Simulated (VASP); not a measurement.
# Pd₁₂CO: harmonic vibrations of an adsorbate, by atoms left free

Pd₁₂CO, slab, 14 atoms in the cell. PBE, harmonic vibrations; PAW potentials Pd, C, O (PBE set).

| Atoms left free | Zero-point energy (eV) | Vibrational entropy at 298 K (meV/K) | Displaced cells | Ionic steps, all stages | Electronic steps, all stages | Time (s) |
|---|---|---|---|---|---|---|
| the adsorbate | 0.188 | 0.418 | 12 | 73 | 977 | 1114 |
| the adsorbate and the three nearest surface atoms | 0.260 | 1.666 | 30 | 91 | 1241 | 1598 |
| the adsorbate and four metal atoms around it | 0.280 | 2.178 | 36 | 97 | 1336 | 1727 |

Limits: the slab is thin and the surface cell small, so the value carries both errors; the zero-point energy and the entropy count all atoms left free, so they grow with their number.

## Input of the first row

INCAR.step1:
```
SYSTEM = Pd12CO
PREC = Accurate ; ENCUT = 400
EDIFF = 1E-7 ; ISMEAR = 1
SIGMA = 0.1 ; LREAL = .FALSE.
LASPH = .TRUE. ; NELM = 100
ALGO = Normal ; LWAVE = .FALSE.
LCHARG = .FALSE. ; KPAR = 2
IBRION = 2 ; NSW = 100
ISIF = 2 ; EDIFFG = -0.01
POTIM = 0.5
```

INCAR.step2, as INCAR.step1 but for:
```
- IBRION = 2
- NSW = 100
- ISIF = 2
- EDIFFG = -0.01
- POTIM = 0.5
+ IBRION = 5
+ NFREE = 2
+ POTIM = 0.015
+ NSW = 1
```

KPOINTS:
```
k-points
0
Gamma
  4 4 1
```

POSCAR.step1:
```
Pd12CO
1.0
    5.5055333983      0.0000000000      0.0000000000
    2.7527666992      4.7679317843      0.0000000000
    0.0000000000      0.0000000000     20.8352491959
Pd C O
12 1 1
Selective dynamics
Direct
    0.1666666667      0.1666666667      0.2879735176  F F F
    0.6666666667      0.1666666667      0.2879735176  F F F
    0.1666666667      0.6666666667      0.2879735176  F F F
    0.6666666667      0.6666666667      0.2879735176  F F F
   -0.1666666667      0.3333333333      0.3958495778  T T T
    0.3333333333      0.3333333333      0.3958495778  T T T
   -0.1666666667      0.8333333333      0.3958495778  T T T
    0.3333333333      0.8333333333      0.3958495778  T T T
    0.0000000000      0.0000000000      0.5037256381  T T T
    0.5000000000      0.0000000000      0.5037256381  T T T
    0.0000000000      0.5000000000      0.5037256381  T T T
    0.5000000000      0.5000000000      0.5037256381  T T T
    0.1666666667      0.1666666667      0.5732213880  T T T
    0.1666666667      0.1666666667      0.6293762239  T T T
```

POSCAR.step2:
```
Pd12CO
1.0
    5.5055333983      0.0000000000      0.0000000000
    2.7527666992      4.7679317843      0.0000000000
    0.0000000000      0.0000000000     20.8352491959
Pd C O
12 1 1
Selective dynamics
Direct
    0.1666666667      0.1666666667      0.2879735176  F F F
    0.6666666667      0.1666666667      0.2879735176  F F F
    0.1666666667      0.6666666667      0.2879735176  F F F
    0.6666666667      0.6666666667      0.2879735176  F F F
    0.8337530009      0.3331234995      0.3985229802  F F F
    0.3331234995      0.3331234995      0.3985229802  F F F
    0.8333333333      0.8333333333      0.4020396277  F F F
    0.3331234995      0.8337530009      0.3985229802  F F F
    0.9998944721      0.9998944721      0.5134160537  F F F
    0.5002110559      0.9998944721      0.5134160537  F F F
    0.9998944721      0.5002110559      0.5134160537  F F F
    0.5000000000      0.5000000000      0.5083359703  F F F
    0.1666666667      0.1666666667      0.5776984465  T T T
    0.1666666667      0.1666666667      0.6347110662  T T T
```

Commands (each step's output is kept before the next begins):
```
cat potpaw_PBE.64/Pd/POTCAR potpaw_PBE.64/C/POTCAR potpaw_PBE.64/O/POTCAR > POTCAR
cp INCAR.step1 INCAR
cp POSCAR.step1 POSCAR
mpirun -np 8 vasp_std > vasp.out
# POSCAR: the relaxed cell, only the named atoms free
cp INCAR.step2 INCAR
cp POSCAR.step2 POSCAR
mpirun -np 8 vasp_std > vasp.out
```

VASP 6.6.1 took 1114 s on 8 cores (Intel Xeon 6975P-C (Granite Rapids)), a shared host.
